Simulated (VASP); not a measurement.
Method: optB86b-vdW, VASP's PBE PAW potentials (set 64) (plane waves; VASP).

The input files of a VASP run:

KPOINTS:
```
kpoints
0
Gamma
  7 7 4
0 0 0
```

**INCAR**
```
SYSTEM = HfS2
PREC = Accurate
ENCUT = 520
EDIFF = 1E-7
NELM = 100
ALGO = Normal
LREAL = .FALSE.
LASPH = .TRUE.
ISMEAR = 0
SIGMA = 0.05
GGA = MK
PARAM1 = 0.1234
PARAM2 = 1.0
LUSE_VDW = .TRUE.
AGGAC = 0.0
LMAXMIX = 6
LWAVE = .FALSE.
LCHARG = .FALSE.
ISIF = 4
IBRION = 2
NSW = 30
EDIFFG = -0.01
```

POSCAR:
```
HfS2
1.0
  1.8423497520  -3.1910431588   0.0000000000
  1.8423497520   3.1910431588   0.0000000000
  0.0000000000   0.0000000000   5.9463939499
Hf S
1 2
direct
  0.0000000000   0.0000000000   1.0000000000
  0.3333330000   0.6666670000   0.2492685843
  0.6666670000   0.3333330000   0.7507314157
```

POTCAR, in this order: Hf_pv S (PBE.64 set). Program: vasp_std.

Question: Predict the energy per atom (σ→0).

Answer: 
```yaml
energy per atom (σ→0): -5.933 eV/atom
```

### OSZICAR
```
...
DAV:   3    -0.177988476993E+02    0.15196E-02   -0.39201E-03  1093   0.355E-01    0.196E-01
DAV:   4    -0.177984614131E+02    0.38629E-03   -0.71352E-04  1104   0.160E-01    0.113E-01
DAV:   5    -0.177983724053E+02    0.89008E-04   -0.22430E-04  1057   0.901E-02    0.496E-02
DAV:   6    -0.177983751793E+02   -0.27739E-05   -0.22626E-05  1064   0.336E-02    0.222E-02
DAV:   7    -0.177983762574E+02   -0.10782E-05   -0.45799E-06  1072   0.125E-02    0.920E-03
DAV:   8    -0.177983764330E+02   -0.17558E-06   -0.44594E-07  1043   0.455E-03    0.356E-03
DAV:   9    -0.177983764739E+02   -0.40848E-07   -0.22286E-07   853   0.324E-03
   5 F= -.17798376E+02 E0= -.17798376E+02  d E =-.817491E-02
```

The compound is HfS2 in the 1T layered structure. This cell is one point of a volume scan, at 1.06 of the reference volume. Symmetry was kept, so distortions that lower it aren't found.
